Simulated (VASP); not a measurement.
Method: HSE06 screened hybrid, VASP's PBE PAW potentials (set 64) (plane waves; VASP).

The input files of a VASP run:

POSCAR:
```
HBr
3.8016750
  0.0000000000   0.9764898168   1.0000000013
  0.4431370039   0.0000000000   1.0000000013
  0.4431370039   0.9764898168   0.0000000000
H Br
1 1
Cart
  0.0000000000   0.0000000000   0.0000000000
  0.4431370039   0.9764898168   1.0000000013
```

### KPOINTS_OPT
```
named points and PBE's band edges
11
Reciprocal
  0.000000   0.000000   0.000000 1 ! GAMMA
  0.000000   0.500000   0.500000 1 ! T
  0.500000   0.500000   0.000000 1 ! Z
  0.500000   0.000000   0.500000 1 ! Y
  0.500000   0.782660   0.282660 1 ! A_0
  0.500000   0.217340   0.717340 1 ! C_0
  0.791380   0.500000   0.291380 1 ! B_0
  0.500000   0.641330   0.141330 1 ! near an edge
  0.500000   0.676660   0.176660 1 ! near an edge
  0.500000   0.606000   0.106000 1 ! near an edge
  0.026080   0.500000   0.526080 1 ! near an edge
```

**INCAR**
```
SIGMA  =  0.05   # width (eV)
GGA  =  PE   # PBE
LCHARG  =  F
ISYM  =  3
ISMEAR  =  0   # Gaussian
EDIFF  =  1E-6   # SCF stop (eV)
AEXX  =  0.25
LWAVE  =  F
ENCUT  =  400   # plane-wave cut-off (eV)
PRECFOCK  =  Fast
SYSTEM  =  HBr
NELM  =  60
ALGO  =  Normal   # blocked Davidson
LASPH  =  T
LMAXMIX  =  4
LREAL  =  F   # projection in real space or not
PREC  =  Accurate
ISIF  =  2   # forces and stress, cell fixed
LHFCALC  =  T
HFSCREEN  =  0.2   # 1/Angstrom
```

### KPOINTS
```
Regular mesh
0
gamma
8 8 8
0 0 0
```

POTCAR, in this order: H Br (PBE.64 set). Program: vasp_std. Read from the step before: WAVECAR.

What VASP printed:

OSZICAR:
```
       N       E                     dE             d eps       ncg     rms          rms(c)
DAV:   1    -0.604341109964E+01   -0.60434E+01   -0.17489E-01  1576   0.280E+00    0.591E-01
DAV:   2    -0.604411984325E+01   -0.70874E-03   -0.21317E-03  2056   0.349E-01    0.437E-01
DAV:   3    -0.604339800266E+01    0.72184E-03   -0.70730E-04  1968   0.151E-01    0.250E-01
DAV:   4    -0.604324251038E+01    0.15549E-03   -0.35251E-04  1784   0.993E-02    0.144E-01
DAV:   5    -0.604321662733E+01    0.25883E-04   -0.87241E-05  1880   0.534E-02    0.842E-02
DAV:   6    -0.604321080597E+01    0.58214E-05   -0.15817E-05  1936   0.256E-02    0.474E-02
DAV:   7    -0.604320935934E+01    0.14466E-05   -0.33067E-06  1832   0.129E-02    0.263E-02
DAV:   8    -0.604320911121E+01    0.24813E-06   -0.74998E-07  1128   0.676E-03
   1 F= -.60432091E+01 E0= -.60432091E+01  d E =-.165796E-13
       N       E                     dE             ncg
```

**OUTCAR**
```
------------------------ aborting loop because EDIFF is reached ----------------------------------------
  FORCE on cell =-STRESS in cart. coord.  units (eV):
  Direction    XX          YY          ZZ          XY          YZ          ZX
  --------------------------------------------------------------------------------------
  Total       -0.7103946      0.1584168      0.0975509     -0.0000000      0.0000000      0.0000000
  in kB      -23.9358862      5.3376610      3.2868602     -0.0000000      0.0000000      0.0000000
  external PRESSURE =      -5.1037883 kB  Pullay stress =       0.0000000 kB
  volume of cell :       47.55
      direct lattice vectors                 reciprocal lattice vectors
     0.000000000  3.712296924  3.801675005    -0.296795287  0.134687502  0.131520974
     1.684662869  0.000000000  3.801675005     0.296795287 -0.134687502  0.131520974
     1.684662869  3.712296924  0.000000000     0.296795287  0.134687502 -0.131520974
 POSITION                                       TOTAL-FORCE (eV/Angst)
 -----------------------------------------------------------------------------------
      0.00000      0.00000      0.00000        -0.000000      0.000000      0.000000
      1.68466      3.71230      3.80168         0.000000      0.000000      0.000000
 -----------------------------------------------------------------------------------
    total drift:                                0.000002     -0.000000     -0.000000
  FREE ENERGIE OF THE ION-ELECTRON SYSTEM (eV)
  ---------------------------------------------------
  free  energy   TOTEN  =        -6.0432091112 eV

  energy  without entropy=       -6.0432091112  energy(sigma->0) =       -6.04320911

  exchange ACFDT corr.  =         0.00000000  see jH, gK, PRB 81, 115126
```
(Selected blocks of OUTCAR.)

The structure comes from a measured HBr entry (Fmmm) of the Crystallography Open Database, whose conditions weren't checked. It was relaxed first with PBE, in which the cell changed strongly and stayed Fmmm. Symmetry holds each H midway between two Br atoms (1.68 Å from both), in straight chains. Real HBr crystals at ambient pressure consist of molecules with one short H–Br bond, so this is a hypothetical structure, and its energy isn't that of solid HBr.
